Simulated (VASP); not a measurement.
Method: PBE GGA, VASP's PBE PAW potentials (set 64) (plane waves; VASP).

Input for VASP

**INCAR**
```
# general
SYSTEM =GaSb
PREC   =Accurate
ENCUT  =480   # plane-wave cut-off (eV)
LREAL  =.FALSE.   # projection in real space or not
LASPH  =.TRUE.

# electronic loop
EDIFF  =1E-6   # SCF stop (eV)
NELM   =100
ALGO   =Normal   # blocked Davidson
LMAXMIX=4   # l cut-off of mixed one-centre charges

# smearing
ISMEAR =0   # Gaussian
SIGMA  =0.05   # width (eV)

# functional
GGA    =PE   # PBE

# ions
IBRION =2   # conjugate gradients
NSW    =60   # most ionic steps
ISIF   =3
EDIFFG =-0.01   # ionic stop

# output
LWAVE  =.FALSE.
LCHARG =.FALSE.
```

### KPOINTS
```
Automatic
0
G
  7 7 7
0 0 0
```

**POSCAR**
```
GaSb
1
    0.0000000000     3.0500000000     3.0500000000
    3.0500000000     0.0000000000     3.0500000000
    3.0500000000     3.0500000000     0.0000000000
Ga Sb
1 1
Direct
  0.0000000000   0.0000000000   0.0000000000
  0.2500000000   0.2500000000   0.2500000000
```

POTCAR, in this order: Ga Sb (PBE.64 set). Program: vasp_std.

Output

File OUTCAR:
```
 ion  position               nearest neighbor table
   1  0.000  0.000  0.000-   2 2.64   2 2.64   2 2.64   2 2.64
   2  0.250  0.250  0.250-   1 2.64   1 2.64   1 2.64   1 2.64
  LATTYP: Found a face centered cubic cell.
 ALAT       =     6.1000000000
 Subroutine PRICEL returns:
 Original cell was already a primitive cell.
 Subroutine GETGRP returns: Found 24 space group operations
The static configuration has the point symmetry T_d .
The dynamic configuration has the point symmetry T_d .
 Subroutine INISYM returns: Found 24 space group operations
 Subroutine IBZKPT returns following result:
 Found     20 irreducible k-points:

 Following reciprocal coordinates:
            Coordinates               Weight
  0.000000  0.000000  0.000000      1.000000
  0.142857  0.000000  0.000000      8.000000
  0.285714  0.000000  0.000000      8.000000
  0.428571  0.000000  0.000000      8.000000
  0.142857  0.142857  0.000000      6.000000
  0.285714  0.142857  0.000000     24.000000
  0.428571  0.142857  0.000000     24.000000
 -0.428571  0.142857  0.000000     24.000000
 -0.285714  0.142857  0.000000     24.000000
 -0.142857  0.142857  0.000000     12.000000
  0.285714  0.285714  0.000000      6.000000
  0.428571  0.285714  0.000000     24.000000
 -0.428571  0.285714  0.000000     24.000000
 -0.285714  0.285714  0.000000     12.000000
  0.428571  0.428571  0.000000      6.000000
 -0.428571  0.428571  0.000000     12.000000
  0.428571  0.285714  0.142857     24.000000
 -0.428571  0.285714  0.142857     48.000000
 -0.428571  0.428571  0.142857     24.000000
 -0.285714  0.428571  0.142857     24.000000
   k-points           NKPTS =     20   k-points in BZ     NKDIM =     20   number of bands    NBANDS=      8
   number of dos      NEDOS =    301   number of ions     NIONS =      2
   total plane-waves  NPLWV =  32768
   dimension x,y,z NGX =    32 NGY =   32 NGZ =   32
   dimension x,y,z NGXF=    64 NGYF=   64 NGZF=   64
   ions per type =               1   1
   PREC   = accura    normal or accurate (medium, high low for compatibility)
   ISTART =      0    job   : 0-new  1-cont  2-samecut
   ICHARG =      2    charge: 1-file 2-atom 10-const
   ISPIN  =      1    spin polarized calculation?
   LNONCOLLINEAR =      F non collinear calculations
   LSORBIT =      F    spin-orbit coupling
   INIWAV =      1    electr: 0-lowe 1-rand  2-diag
   ENCUT  =  480.0 eV  35.28 Ry    5.94 a.u.   7.71  7.71  7.71*2*pi/ulx,y,z
   NELM   =    100;   NELMIN=  2; NELMDL= -5     # of ELM steps
   EDIFF  = 0.1E-05   stopping-criterion for ELM
   LREAL  =      F    real-space projection
   NLSPLINE    = F    spline interpolate recip. space projectors
   LMAXMIX     =    4 max onsite mixed and CHGCAR
   VOSKOWN=      0    Vosko Wilk Nusair interpolation
   EDIFFG = -.1E-01   stopping-criterion for IOM
   NSW    =     60    number of steps for IOM
   NBLOCK =      1;   KBLOCK =     60    inner block; outer block
   IBRION =      2    ionic relax: 0-MD 1-quasi-New 2-CG
   NFREE  =      1    steps in history (QN), initial steepest desc. (CG)
   ISIF   =      3    stress and relaxation
   ISYM   =      2    0-nonsym 1-usesym 2-fastsym
   TEIN   =    0.0    initial temperature
   TEBEG  =    0.0;   TEEND  =   0.0 temperature during run
   SMASS  =  -3.00    Nose mass-parameter (am)
   PSTRESS=    0.0 pullay stress
   NELECT =       8.0000    total number of electrons
   EFERMI =   0.00;   METHOD = LEGACY
   ISMEAR =     0;   SIGMA  =   0.05  broadening in eV -4-tet -1-fermi 0-gaus
   IALGO  =     38    algorithm
   LDIAG  =      T    sub-space diagonalisation (order eigenvalues)
   IMIX   =      4    mixing-type and parameters
     AMIX     =   0.40;   BMIX     =  1.00
     AMIX_MAG =   1.60;   BMIX_MAG =  1.00
...
```

**OSZICAR**
```
       N       E                     dE             d eps       ncg     rms          rms(c)
DAV:   1     0.190294511980E+02    0.19029E+02   -0.31305E+03   320   0.773E+02
DAV:   2    -0.683396912975E+01   -0.25863E+02   -0.25162E+02   448   0.963E+01
DAV:   3    -0.740310129119E+01   -0.56913E+00   -0.56431E+00   408   0.173E+01
DAV:   4    -0.740588147058E+01   -0.27802E-02   -0.27802E-02   472   0.152E+00
DAV:   5    -0.740589078009E+01   -0.93095E-05   -0.93096E-05   400   0.683E-02    0.382E+00
DAV:   6    -0.735542259241E+01    0.50468E-01   -0.36595E-02   360   0.118E+00    0.234E+00
DAV:   7    -0.733360876954E+01    0.21814E-01   -0.57480E-02   344   0.162E+00    0.212E-01
DAV:   8    -0.733439998603E+01   -0.79122E-03   -0.34299E-03   352   0.357E-01    0.896E-02
DAV:   9    -0.733474338037E+01   -0.34339E-03   -0.53250E-04   392   0.160E-01    0.407E-02
DAV:  10    -0.733474019160E+01    0.31888E-05   -0.15686E-05   464   0.229E-02    0.236E-02
DAV:  11    -0.733474852678E+01   -0.83352E-05   -0.21169E-05   360   0.317E-02    0.378E-03
DAV:  12    -0.733474903349E+01   -0.50671E-06   -0.36177E-07   312   0.350E-03
   1 F= -.73347490E+01 E0= -.73347361E+01  d E =-.733475E+01
       N       E                     dE             d eps       ncg     rms          rms(c)
DAV:   1    -0.743047713915E+01   -0.95729E-01   -0.18060E+00   368   0.676E+00    0.112E+00
DAV:   2    -0.738442405911E+01    0.46053E-01   -0.70511E-02   320   0.160E+00    0.656E-01
DAV:   3    -0.736587139829E+01    0.18553E-01   -0.51646E-02   360   0.108E+00    0.171E-01
DAV:   4    -0.736508190145E+01    0.78950E-03   -0.17909E-03   344   0.273E-01    0.137E-01
DAV:   5    -0.736491120360E+01    0.17070E-03   -0.57133E-04   376   0.130E-01    0.536E-02
DAV:   6    -0.736492847484E+01   -0.17271E-04   -0.31166E-05   344   0.346E-02    0.120E-02
DAV:   7    -0.736493119341E+01   -0.27186E-05   -0.69798E-06   376   0.163E-02    0.628E-03
DAV:   8    -0.736493194785E+01   -0.75444E-06   -0.94089E-07   384   0.678E-03
   2 F= -.73649319E+01 E0= -.73648195E+01  d E =-.301829E-01
       N       E                     dE             d eps       ncg     rms          rms(c)
DAV:   1    -0.737075243051E+01   -0.58212E-02   -0.91824E-02   376   0.157E+00    0.256E-01
DAV:   2    -0.736844076329E+01    0.23117E-02   -0.34026E-03   320   0.342E-01    0.145E-01
DAV:   3    -0.736752753329E+01    0.91323E-03   -0.26030E-03   368   0.243E-01    0.422E-02
DAV:   4    -0.736749270620E+01    0.34827E-04   -0.88536E-05   336   0.607E-02    0.323E-02
DAV:   5    -0.736748625966E+01    0.64465E-05   -0.27612E-05   376   0.290E-02    0.118E-02
DAV:   6    -0.736748614060E+01    0.11907E-06   -0.15413E-06   328   0.772E-03
   3 F= -.73674861E+01 E0= -.73673737E+01  d E =-.327371E-01
```

**OUTCAR**
```
------------------------ aborting loop because EDIFF is reached ----------------------------------------
  FORCE on cell =-STRESS in cart. coord.  units (eV):
  Direction    XX          YY          ZZ          XY          YZ          ZX
  --------------------------------------------------------------------------------------
  Total       -0.0003693     -0.0003693     -0.0003693      0.0000000      0.0000000      0.0000000
  in kB       -0.0098113     -0.0098113     -0.0098113      0.0000000      0.0000000      0.0000000
  external PRESSURE =      -0.0098113 kB  Pullay stress =       0.0000000 kB
  volume of cell :       60.30
      direct lattice vectors                 reciprocal lattice vectors
     0.000000000  3.112375889  3.112375889    -0.160648976  0.160648976  0.160648976
     3.112375889  0.000000000  3.112375889     0.160648976 -0.160648976  0.160648976
     3.112375889  3.112375889  0.000000000     0.160648976  0.160648976 -0.160648976
  FREE ENERGIE OF THE ION-ELECTRON SYSTEM (eV)
  ---------------------------------------------------
  free  energy   TOTEN  =        -7.3674861406 eV

  energy  without entropy=       -7.3672612684  energy(sigma->0) =       -7.36737370

 reached required accuracy - stopping structural energy minimisation
```
(Selected blocks of OUTCAR.)

CONTCAR:
```
GaSb
   1.00000000000000
     0.0000000000000000    3.1123758893762576    3.1123758893762576
     3.1123758893762576    0.0000000000000000    3.1123758893762576
     3.1123758893762576    3.1123758893762576    0.0000000000000000
  Ga              Sb
     1     1
Direct
     0.0000000000000000    0.0000000000000000    0.0000000000000000
     0.2500000000000000    0.2500000000000000    0.2500000000000000
```

Energy and stress use the plane-wave basis of the starting cell.

The compound is GaSb in the zinc blende structure. This run relaxes it. Symmetry was kept, so distortions that lower it aren't found.
